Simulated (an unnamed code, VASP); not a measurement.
# Cross-check of HfSeS between VASP and the unnamed code, part 2 of 3

One calculation is typed for both programs; each brings its own data sets. How far apart do they land? The cell is taken from a series of runs on this material, whose earlier steps may have relaxed, scaled, displaced or heated it; both programs get it as it stands.

VASP 6.6.1 and the unnamed code.

So far: Set-up; the unnamed code: zone-centre phonons, LDA, pair 1.

### Step 3. VASP: zone-centre phonons, LDA, pair 1

Level of this step: LDA; plane waves and PAW (Hf_pv, S, Se) (VASP).

The same cell, functional (in two slightly different forms) and mesh now go to VASP, with its own data sets.

Lines of VASP's logs that name or quote its potential files are left out.

INCAR

```
SYSTEM = HfSeS
PREC = Accurate
ENCUT = 500
EDIFF = 1E-08
NELM = 120
ISMEAR = 0
SIGMA = 0.01
LREAL = .FALSE.
ALGO = Normal
GGA = PW92
NBANDS = 17
LASPH = .TRUE.
LORBIT = 11
LWAVE = .FALSE.
LCHARG = .FALSE.
ISIF = 2
IBRION = 8
GGA_COMPAT = .FALSE.
EFERMI = MIDGAP
NELMDL = -8
KPAR = 2
```

POSCAR

```
HfSeS
1.0
    3.6914550694      0.0000000000      0.0000000000
   -1.8457275347      3.1342096735      0.0000000000
    0.0000000000      0.0000000000     30.0000000000
Hf S Se
1 1 1
Direct
    0.9996431099      0.9992862198      0.3348095516
    0.3350936411      0.6701872822      0.3802879580
    0.6652632490      0.3305264980      0.2815691571
```

KPOINTS

```
Automatic mesh
0
Gamma
12 12 1
0 0 0
```

PAW data sets: Hf_pv, S and Se (LDA family, release 64).

Launch:

```sh
mpirun -np 2 vasp_std
```

Numbers of over 12 decimals in the logs are rounded to 6 here.

The program printed:

```text
[banner, memory and clock lines left out]
running    2 mpi-ranks, on    1 nodes
 distrk:  each k-point on    1 cores,    2 groups
 distr:  one band on    1 cores,    1 groups

 POSCAR found type information on POSCAR HfS Se
 POSCAR found :  3 types and       3 ions
|                                                                             |
|               ----> ADVICE to this user running VASP <----                  |
|                                                                             |
|     You enforced a specific xc type in the INCAR file but a different       |
|     [... a line on the potential file left out ...]
|     I HOPE YOU KNOW WHAT YOU ARE DOING!                                     |
|                                                                             |

 LDA part: xc-table for (Slater(with rela. corr.)+PW92), standard interpolation
 POSCAR, INCAR and KPOINTS ok, starting setup
 FFT: planning ... GRIDC
 FFT: planning ... GRID_SOFT
 FFT: planning ... GRID
 WAVECAR not read
 entering main loop
       N       E                     dE             d eps       ncg     rms          rms(c)
DAV:   1     0.111718284954E+03    0.11172E+03   -0.88544E+03  1806   0.878E+02
DAV:   2    -0.103950127009E+02   -0.12211E+03   -0.11875E+03  1980   0.165E+02
DAV:   3    -0.251445262354E+02   -0.14750E+02   -0.14701E+02  2089   0.573E+01
DAV:   4    -0.253754529225E+02   -0.23093E+00   -0.23036E+00  2073   0.883E+00
DAV:   5    -0.253813987754E+02   -0.59459E-02   -0.59412E-02  2100   0.132E+00
DAV:   6    -0.253816378120E+02   -0.23904E-03   -0.23896E-03  2115   0.266E-01
DAV:   7    -0.253816505238E+02   -0.12712E-04   -0.12707E-04  2195   0.577E-02
DAV:   8    -0.253816511035E+02   -0.57974E-06   -0.57938E-06  2132   0.116E-02    0.514E+01
DAV:   9    -0.239215328802E+02    0.14601E+01   -0.43193E+00  1715   0.964E+00    0.372E+01
DAV:  10    -0.238691671843E+02    0.52366E-01   -0.17851E+00  1982   0.756E+00    0.909E+00
DAV:  11    -0.237828320071E+02    0.86335E-01   -0.35340E-01  1843   0.346E+00    0.246E+00
DAV:  12    -0.237816038854E+02    0.12281E-02   -0.34357E-02  2080   0.108E+00    0.311E-01
DAV:  13    -0.237816293974E+02   -0.25512E-04   -0.29645E-03  2031   0.304E-01    0.210E-01
DAV:  14    -0.237817236607E+02   -0.94263E-04   -0.27074E-04  1941   0.983E-02    0.173E-01
[...]
DAV:  25    -0.237828451402E+02   -0.30409E-05   -0.57855E-08  1701   0.590E-04    0.856E-04
DAV:  26    -0.237828466276E+02   -0.14874E-05   -0.20035E-08  1659   0.337E-04    0.699E-04
DAV:  27    -0.237828476209E+02   -0.99330E-06   -0.15449E-08  1508   0.313E-04    0.232E-04
DAV:  28    -0.237828478541E+02   -0.23327E-06   -0.11785E-09  1792   0.156E-04    0.186E-04
DAV:  29    -0.237828479572E+02   -0.10304E-06    0.90825E-11  1499   0.758E-05    0.106E-04
DAV:  30    -0.237828479905E+02   -0.33307E-07    0.36795E-10  1528   0.403E-05    0.758E-05
DAV:  31    -0.237828480033E+02   -0.12782E-07    0.42985E-10  1396   0.332E-05    0.116E-05
DAV:  32    -0.237828480049E+02   -0.15903E-08    0.48717E-10  1283   0.129E-05
   1 F= -.23782848E+02 E0= -.23782848E+02  d E =0.000000E+00
 Linear response reoptimize wavefunctions to high precision
DAV:   1    -0.237828480057E+02   -0.78717E-09    0.49193E-10  1431   0.575E-06
DAV:   2    -0.237828480056E+02    0.12733E-10    0.49542E-10   938   0.223E-06
 Linear response DOF=           9
 Linear response progress:
  Degree of freedom:   1/  9
       N       E                     dE             d eps       ncg     rms          rms(c)
RMM:   1    -0.216979909222E+00   -0.21698E+00    0.39553E+00  2742   0.121E+01
RMM:   2    -0.220327150046E+00   -0.33472E-02   -0.38665E-02  3878   0.127E+00    0.572E-01
RMM:   3    -0.219943929723E+00    0.38322E-03   -0.18200E-03  5255   0.200E-01    0.220E-01
RMM:   4    -0.219599519081E+00    0.34441E-03   -0.19858E-04  5420   0.726E-02    0.150E-01
[...]
RMM:   1    -0.102065033731E+00   -0.10207E+00    0.34423E-02  3623   0.194E+00
RMM:   2    -0.102507700176E+00   -0.44267E-03   -0.32735E-03  2463   0.349E-01    0.531E-01
RMM:   3    -0.102788025973E+00   -0.28033E-03   -0.44957E-04  2464   0.113E-01    0.309E-01
RMM:   4    -0.103371028636E+00   -0.58300E-03   -0.39166E-04  2500   0.945E-02    0.265E-02
RMM:   5    -0.103194720359E+00    0.17631E-03   -0.27827E-05  2566   0.268E-02    0.139E-02
RMM:   6    -0.103168014655E+00    0.26706E-04   -0.26855E-06  2704   0.826E-03    0.666E-03
RMM:   7    -0.103202927715E+00   -0.34913E-04   -0.12496E-06  2451   0.516E-03    0.252E-03
RMM:   8    -0.103193884591E+00    0.90431E-05   -0.58406E-08  2613   0.134E-03    0.175E-03
RMM:   9    -0.103193779304E+00    0.10529E-06   -0.14468E-08  2729   0.329E-04    0.185E-03
RMM:  10    -0.103186690337E+00    0.70890E-05   -0.43561E-08  2384   0.109E-03    0.216E-03
RMM:  11    -0.103187156509E+00   -0.46617E-06   -0.36271E-07  2533   0.285E-04    0.790E-03
RMM:  12    -0.103187692167E+00   -0.53566E-06   -0.30212E-08  2641   0.265E-04    0.181E-03
RMM:  13    -0.103187930147E+00   -0.23798E-06   -0.25243E-07  2629   0.946E-05    0.141E-03
RMM:  14    -0.103188025149E+00   -0.95002E-07   -0.75390E-08  2751   0.824E-05    0.300E-04
[...]
RMM:  20    -0.103188039292E+00   -0.42479E-08   -0.16699E-07  2217   0.415E-05    0.140E-06
[...]
RMM:   5    -0.141467813452E+00    0.43907E-04   -0.87522E-06  2599   0.145E-02    0.186E-02
RMM:   6    -0.141414605080E+00    0.53208E-04   -0.42651E-06  2476   0.826E-03    0.330E-03
RMM:   7    -0.141432634161E+00   -0.18029E-04   -0.54631E-07  2587   0.330E-03    0.274E-03
RMM:   8    -0.141437584288E+00   -0.49501E-05   -0.25224E-07  2621   0.172E-03    0.738E-04
RMM:   9    -0.141431672383E+00    0.59119E-05   -0.19831E-08  2545   0.796E-04    0.949E-04
RMM:  10    -0.141429623799E+00    0.20486E-05   -0.12805E-07  2660   0.927E-04    0.403E-04
RMM:  11    -0.141430305285E+00   -0.68149E-06    0.90571E-09  2586   0.205E-04    0.242E-04
RMM:  12    -0.141429688175E+00    0.61711E-06   -0.48098E-08  2853   0.481E-04    0.195E-04
RMM:  13    -0.141429296499E+00    0.39168E-06   -0.12345E-07  2697   0.137E-04    0.150E-04
RMM:  14    -0.141429031478E+00    0.26502E-06   -0.21408E-07  2893   0.179E-04    0.364E-05
[...]
RMM:  19    -0.141428988401E+00   -0.50354E-08   -0.19436E-07  2638   0.539E-05    0.802E-06
RMM:  20    -0.141429001238E+00   -0.12837E-07   -0.18152E-07  2721   0.507E-05    0.363E-06
RMM:  21    -0.141429003162E+00   -0.19241E-08   -0.17915E-07  2528   0.491E-05    0.187E-06
RMM:  22    -0.141429001542E+00    0.16202E-08   -0.18742E-07  2378   0.483E-05    0.911E-07
RMM:  23    -0.141428998685E+00    0.28569E-08   -0.20101E-07  2201   0.478E-05    0.513E-07
RMM:  24    -0.141428998613E+00    0.71769E-10   -0.20296E-07  2224   0.477E-05    0.820E-07
RMM:  25    -0.141428999718E+00   -0.11049E-08   -0.18694E-07  1929   0.475E-05    0.256E-07
RMM:  26    -0.141428999890E+00   -0.17196E-09   -0.19208E-07  1768   0.474E-05    0.411E-08
 first order change of Fermi-energy  -0.11115E+01
 force on displaced ion       2 direction 3 :   0.000  -0.183  -9.657
 Linear response progress:
  Degree of freedom:   7/  9
       N       E                     dE             d eps       ncg     rms          rms(c)
RMM:   1    -0.777433895714E-01   -0.77743E-01    0.64532E-02  6218   0.139E+00
RMM:   2    -0.794458133498E-01   -0.17024E-02   -0.22547E-03  4501   0.242E-01    0.358E-01
RMM:   3    -0.796162532197E-01   -0.17044E-03   -0.39516E-04  4382   0.881E-02    0.231E-01
RMM:   4    -0.800811558610E-01   -0.46490E-03   -0.23697E-04  4332   0.767E-02    0.324E-02
RMM:   5    -0.799384682147E-01    0.14269E-03   -0.20477E-05  4262   0.226E-02    0.179E-02
RMM:   6    -0.799266093967E-01    0.11859E-04   -0.22971E-06  4700   0.676E-03    0.935E-03
RMM:   7    -0.799443727932E-01   -0.17763E-04   -0.47667E-07  4266   0.346E-03    0.348E-03
RMM:   8    -0.799414118913E-01    0.29609E-05   -0.57657E-08  4646   0.915E-04    0.249E-03
RMM:   9    -0.799408036739E-01    0.60822E-06   -0.17918E-08  4538   0.348E-04    0.741E-04
RMM:  10    -0.799396598192E-01    0.11439E-05    0.42832E-08  4295   0.408E-04    0.181E-04
RMM:  11    -0.799395602610E-01    0.99558E-07   -0.16352E-07  4700   0.130E-04    0.387E-05
RMM:  12    -0.799396002105E-01   -0.39949E-07   -0.16504E-08  4901   0.742E-05    0.287E-05
RMM:  13    -0.799396322184E-01   -0.32008E-07    0.10005E-08  4820   0.549E-05    0.756E-06
RMM:  14    -0.799396416197E-01   -0.94013E-08    0.39159E-08  4485   0.477E-05    0.562E-06
 first order change of Fermi-energy  -0.37663E-03
 force on displaced ion       3 direction 1 :  -3.795  -0.004   0.001
 Linear response progress:
  Degree of freedom:   8/  9
       N       E                     dE             d eps       ncg     rms          rms(c)
RMM:   1    -0.773124212398E-01   -0.77312E-01    0.63382E-02  3607   0.140E+00
RMM:   2    -0.790220625030E-01   -0.17096E-02   -0.23047E-03  2601   0.241E-01    0.360E-01
RMM:   3    -0.791885447333E-01   -0.16648E-03   -0.39158E-04  2538   0.870E-02    0.232E-01
RMM:   4    -0.796440173742E-01   -0.45547E-03   -0.22888E-04  2507   0.757E-02    0.317E-02
RMM:   5    -0.795075046627E-01    0.13651E-03   -0.19201E-05  2474   0.220E-02    0.176E-02
RMM:   6    -0.794959151142E-01    0.11590E-04   -0.21982E-06  2757   0.658E-03    0.933E-03
RMM:   7    -0.795133549247E-01   -0.17440E-04   -0.44776E-07  2496   0.339E-03    0.347E-03
RMM:   8    -0.795103555065E-01    0.29994E-05    0.58763E-09  2695   0.903E-04    0.239E-03
RMM:   9    -0.795099966187E-01    0.35889E-06    0.54250E-08  2669   0.332E-04    0.871E-04
RMM:  10    -0.795089501632E-01    0.10465E-05    0.94205E-09  2533   0.388E-04    0.194E-04
RMM:  11    -0.795088753484E-01    0.74815E-07   -0.24392E-07  2669   0.130E-04    0.285E-05
RMM:  12    -0.795088941778E-01   -0.18829E-07   -0.94043E-08  2762   0.782E-05    0.302E-05
RMM:  13    -0.795089326374E-01   -0.38460E-07   -0.91382E-08  2741   0.609E-05    0.712E-06
RMM:  14    -0.795089445740E-01   -0.11937E-07   -0.74411E-08  2619   0.554E-05    0.466E-06
RMM:  15    -0.795089495083E-01   -0.49343E-08   -0.81271E-08  2653   0.552E-05    0.329E-06
 first order change of Fermi-energy  -0.78527E-01
 force on displaced ion       3 direction 2 :  -0.000  -3.928  -0.245
 Linear response progress:
  Degree of freedom:   9/  9
       N       E                     dE             d eps       ncg     rms          rms(c)
RMM:   1    -0.120302638184E+00   -0.12030E+00    0.69521E-02  3639   0.141E+00
RMM:   2    -0.120242844348E+00    0.59794E-04   -0.21924E-03  2566   0.234E-01    0.520E-01
RMM:   3    -0.120146783443E+00    0.96061E-04   -0.32518E-04  2575   0.819E-02    0.317E-01
RMM:   4    -0.120238862412E+00   -0.92079E-04   -0.13767E-04  2531   0.501E-02    0.276E-02
RMM:   5    -0.120212625407E+00    0.26237E-04   -0.49381E-06  2596   0.112E-02    0.170E-02
RMM:   6    -0.120171800688E+00    0.40825E-04   -0.45031E-06  2505   0.815E-03    0.283E-03
RMM:   7    -0.120183319334E+00   -0.11519E-04   -0.34016E-07  2523   0.257E-03    0.357E-03
RMM:   8    -0.120185541602E+00   -0.22223E-05   -0.89387E-08  2677   0.105E-03    0.194E-03
RMM:   9    -0.120183740734E+00    0.18009E-05   -0.40424E-08  2535   0.617E-04    0.784E-04
RMM:  10    -0.120184737709E+00   -0.99697E-06   -0.33220E-08  2551   0.340E-04    0.106E-04
RMM:  11    -0.120184945211E+00   -0.20750E-06   -0.14603E-07  2637   0.149E-04    0.189E-04
RMM:  12    -0.120185465701E+00   -0.52049E-06   -0.11917E-08  2840   0.335E-04    0.275E-04
RMM:  13    -0.120185468524E+00   -0.28224E-08    0.43314E-08  2652   0.877E-05    0.159E-04
 first order change of Fermi-energy  -0.60226E+00
 force on displaced ion       3 direction 3 :   0.000  -0.260 -10.124
 Linear response finished
```

Parts of OUTCAR (step 3):

```text
ion  position               nearest neighbor table
   1  1.000  0.999  0.335-   2 2.51   2 2.52   2 2.52   3 2.64   3 2.65   3 2.65
   2  0.335  0.670  0.380-   1 2.51   1 2.52   1 2.52
   3  0.665  0.331  0.282-   1 2.64   1 2.65   1 2.65

  LATTYP: Found a base centered orthorhombic cell.
 ALAT       =     3.6914550694
 B/A-ratio  =     1.6980890270
 C/A-ratio  =     8.1268766478

 Subroutine GETGRP returns: Found  2 space group operations
 (whereof  2 operations were pure point group operations)

The static configuration has the point symmetry C_1h.

 Found     43 irreducible k-points:

   k-points           NKPTS =     43   k-points in BZ     NKDIM =     43   number of bands    NBANDS=     17

   dimension x,y,z NGX =    28 NGY =   28 NGZ =  224
   dimension x,y,z NGXF=    56 NGYF=   56 NGZF=  448

   ENCUT  =  500.0 eV  36.75 Ry    6.06 a.u.   6.73  6.63 54.70*2*pi/ulx,y,z

   NELECT =      22.0000    total number of electrons

 k-points in reciprocal lattice and weights: Automatic mesh
   0.00000000  0.00000000  0.00000000       0.007
   0.08333333  0.00000000  0.00000000       0.028
   0.16666667 -0.00000000  0.00000000       0.028
   0.25000000  0.00000000  0.00000000       0.028
   0.33333333 -0.00000000  0.00000000       0.028
   0.41666667  0.00000000  0.00000000       0.028
   0.50000000  0.00000000  0.00000000       0.014
   0.00000000  0.08333333  0.00000000       0.014
   0.08333333  0.08333333  0.00000000       0.028
[...]
0.16666667  0.41666667  0.00000000       0.014
   0.00000000  0.50000000  0.00000000       0.007

 average (electrostatic) potential at core
       1 -47.0060       2 -95.4723       3 -67.5030

  Total       -1.1890746     -0.3091579     -0.1042490      0.0000000      0.0002433      0.0000000
  in kB       -5.4887419     -1.4270658     -0.4812112      0.0000000      0.0011229      0.0000000
  external PRESSURE =      -2.4656730 kB  Pullay stress =       0.0000000 kB

  energy-cutoff  :      500.00
  volume of cell :      347.09
      direct lattice vectors                 reciprocal lattice vectors
     3.691455069  0.000000000  0.000000000     0.270895888  0.159529850  0.000000000
    -1.845727535  3.134209674  0.000000000     0.000000000  0.319059701  0.000000000
     0.000000000  0.000000000 30.000000000     0.000000000  0.000000000  0.033333333

 POSITION                                       TOTAL-FORCE (eV/Angst)
 -----------------------------------------------------------------------------------
      1.84573      3.13197     10.04429         0.000000      0.000953      0.020708
      0.00000      2.10051     11.40864        -0.000000     -0.000418     -0.041819
      1.84573      1.03594      8.44707         0.000000     -0.000536      0.021111
 -----------------------------------------------------------------------------------
    total drift:                                0.000000     -0.000127      0.000191

 Eigenvectors and eigenvalues of the dynamical matrix
 ----------------------------------------------------

   1 f  =    9.179896 THz    57.678990 2PiTHz  306.208380 cm-1    37.964983 meV
             X         Y         Z           dx          dy          dz
      1.845728  3.131973 10.044287     0.000000    0.015304    0.375176
      0.000000  2.100507 11.408639    -0.000000   -0.040612   -0.925579
      1.845728  1.035939  8.447075     0.000000    0.002653    0.025628

   2 f  =    6.881152 THz    43.235552 2PiTHz  229.530520 cm-1    28.458145 meV
             X         Y         Z           dx          dy          dz
      1.845728  3.131973 10.044287    -0.000000   -0.163244    0.021012
      0.000000  2.100507 11.408639     0.000000    0.924105   -0.035960
      1.845728  1.035939  8.447075    -0.000000   -0.342881   -0.008938

   3 f  =    6.836630 THz    42.955811 2PiTHz  228.045419 cm-1    28.274016 meV
             X         Y         Z           dx          dy          dz
      1.845728  3.131973 10.044287    -0.164533    0.000000   -0.000000
      0.000000  2.100507 11.408639     0.925174   -0.000000    0.000000
      1.845728  1.035939  8.447075    -0.342025    0.000000    0.000000

   4 f  =    6.565479 THz    41.252123 2PiTHz  219.000814 cm-1    27.152628 meV
             X         Y         Z           dx          dy          dz
      1.845728  3.131973 10.044287    -0.000000    0.023402    0.491827
      0.000000  2.100507 11.408639     0.000000   -0.017341    0.176854
      1.845728  1.035939  8.447075    -0.000000   -0.024083   -0.851704

   5 f  =    3.283384 THz    20.630109 2PiTHz  109.521895 cm-1    13.578978 meV
             X         Y         Z           dx          dy          dz
      1.845728  3.131973 10.044287     0.000000    0.596548   -0.023423
      0.000000  2.100507 11.408639    -0.000000   -0.183101    0.007000
      1.845728  1.035939  8.447075    -0.000000   -0.780448    0.030115

   6 f  =    3.206730 THz    20.148476 2PiTHz  106.964986 cm-1    13.261962 meV
             X         Y         Z           dx          dy          dz
      1.845728  3.131973 10.044287    -0.596694    0.000000   -0.000000
      0.000000  2.100507 11.408639     0.182751   -0.000000    0.000000
      1.845728  1.035939  8.447075     0.781382   -0.000000    0.000000

   7 f/i=    0.001355 THz     0.008513 2PiTHz    0.045195 cm-1     0.005604 meV
             X         Y         Z           dx          dy          dz
      1.845728  3.131973 10.044287     0.785420    0.000000    0.000000
      0.000000  2.100507 11.408639     0.332647    0.000000    0.000000
      1.845728  1.035939  8.447075     0.521978    0.000000    0.000000

   8 f/i=    0.002151 THz     0.013513 2PiTHz    0.071738 cm-1     0.008894 meV
             X         Y         Z           dx          dy          dz
      1.845728  3.131973 10.044287    -0.000000    0.411583    0.668721
      0.000000  2.100507 11.408639    -0.000000    0.174259    0.283325
      1.845728  1.035939  8.447075    -0.000000    0.273361    0.445025

   9 f/i=    0.002443 THz     0.015349 2PiTHz    0.081483 cm-1     0.010103 meV
             X         Y         Z           dx          dy          dz
      1.845728  3.131973 10.044287    -0.000000    0.668805   -0.411305
      0.000000  2.100507 11.408639    -0.000000    0.283175   -0.174388
      1.845728  1.035939  8.447075    -0.000000    0.444994   -0.273696

 ELASTIC MODULI CONTR FROM IONIC RELAXATION (kBar)
 Direction    XX          YY          ZZ          XY          YZ          ZX
 --------------------------------------------------------------------------------
 XX         -95.4910    -58.7636   -134.4180      0.0000     49.9349     -0.0000
 YY         -58.7636   -100.2317   -136.1603      0.0000    -59.0222     -0.0000
 ZZ        -134.4180   -136.1603   -237.7666      0.0000     -3.9600     -0.0000
 XY           0.0000      0.0000      0.0000    -18.6996     -0.0000     50.1347
 YZ          49.9349    -59.0222     -3.9600     -0.0000   -157.7473      0.0000
 ZX          -0.0000     -0.0000     -0.0000     50.1347      0.0000   -136.4891
 --------------------------------------------------------------------------------
```

### Step 4. Side by side

Known differences besides the potentials themselves: fixed occupations in the unnamed code, narrow Gaussian smearing in VASP; the unnamed code cuts the interaction across the vacuum, VASP repeats the sheet without a dipole correction; the data sets hold 48 valence electrons in the unnamed code (on its PAW soft_1 files) and 22 in VASP; the cutoff is 420 eV in the unnamed code and 500 eV in VASP; VASP's log shows a relativistic correction to its local exchange, the unnamed code's none. Total energies have different zeros and are not compared.

The two programs side by side:

```
             quantity  unnamed  VASP  difference
optical mode 1 (cm⁻¹)   107.5  107.0     +0.48 %
optical mode 2 (cm⁻¹)   109.9  109.5     +0.34 %
optical mode 3 (cm⁻¹)   219.0  219.0     -0.01 %
optical mode 4 (cm⁻¹)   228.6  228.0     +0.24 %
optical mode 5 (cm⁻¹)   229.8  229.5     +0.13 %
optical mode 6 (cm⁻¹)   305.9  306.2     -0.12 %
```

Modes are paired by rising frequency, not by their patterns, so a pair may set unlike modes beside each other; they are those without the splitting of longitudinal modes. Where the cell holds vacuum, a pressure given here is an average over it and none of the material.

(Part 2 of 3 ends here.)

[Lines on the potential files, build, host, timing and source positions are cut from VASP's logs without a mark.]

[Logs are printed without paths, hosts, clocks, repeated set-up lines and the standing remarks that a program may print on its own settings, such as how far it seeks lower states.]

[Hosts, paths, dates, database ids (printed as entryN), source tags and the programs' standing remarks are cut or masked in the printed files.]

[VASP runs that did not converge can be left out without a line of their own.]
